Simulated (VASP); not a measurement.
Entries from a set of simulations; values are calculated unless marked as measured.

```cif
data_ag
_symmetry_space_group_name_H-M 'P 1'
_symmetry_Int_Tables_number 1
_cell_length_a 4.0900
_cell_length_b 2.8921
_cell_length_c 26.6762
_cell_angle_alpha 90.000
_cell_angle_beta 90.000
_cell_angle_gamma 90.000
_cell_volume 315.54
loop_
_atom_site_label
_atom_site_type_symbol
_atom_site_fract_x
_atom_site_fract_y
_atom_site_fract_z
_atom_site_occupancy
Ag1 Ag 0.00000 0.00000 0.33738 1
Ag2 Ag 0.50000 0.50000 0.39159 1
Ag3 Ag 0.00000 0.00000 0.44579 1
Ag4 Ag 0.50000 0.50000 0.50000 1
Ag5 Ag 0.00000 0.00000 0.55421 1
Ag6 Ag 0.50000 0.50000 0.60841 1
Ag7 Ag 0.00000 0.00000 0.66262 1
_calc_subject 'Ag(110), as cut: electronic structure'
_calc_method 'PBE; plane waves and PAW (Ag) (and 1 further level or step)'
_calc_program 'VASP 6.6.1'
_calc_settings_of_one_run 'field 0.1, PAW datasets (Ag), PAW release PBE 64, 12×18×1 k-mesh, ENCUT 300 eV, ISMEAR -1, SIGMA 0.1 eV'
_calc_notes 'The cell in the plane was kept as given and was not relaxed here.'
_calc_work_function_of_the_clean_slab '4.12 eV'
_calc_polarisability_per_area_of_the_slab_or_monolayer '0.918 Å'
```

Measured cost of this study's runs, whether or not they are used above (VASP, PBE, Ag, 7 atoms, k-mesh 12×18×1, cutoff 300 eV), all on 2 MPI ranks of AMD EPYC 9R45 (Zen 5), shared host:

| run | runs | wall time |
| --- | --- | --- |
| SCF, bands and DOS | 1 | 3.2 min |
| SCF | 3 | 1.9 min each |
| states at fixed density (altered settings) | 1 | 48 s |

Each time is that of one step. Some steps read the files of earlier runs, which need not all be listed here.

[Lines on the potential files, build, host, timing and source positions are cut from VASP's logs without a mark.]

[Logs are printed without paths, hosts, clocks, repeated set-up lines and the standing remarks that a program may print on its own settings, such as how far it seeks lower states.]

[Hosts, paths, dates, database ids (printed as entryN), source tags and the programs' standing remarks are cut or masked in the printed files.]

[Runs that stopped without an error message from VASP are left out.]

[In band tables of VASP the shares of atoms and orbitals are scaled to a sum of 1 inside the atoms' spheres.]
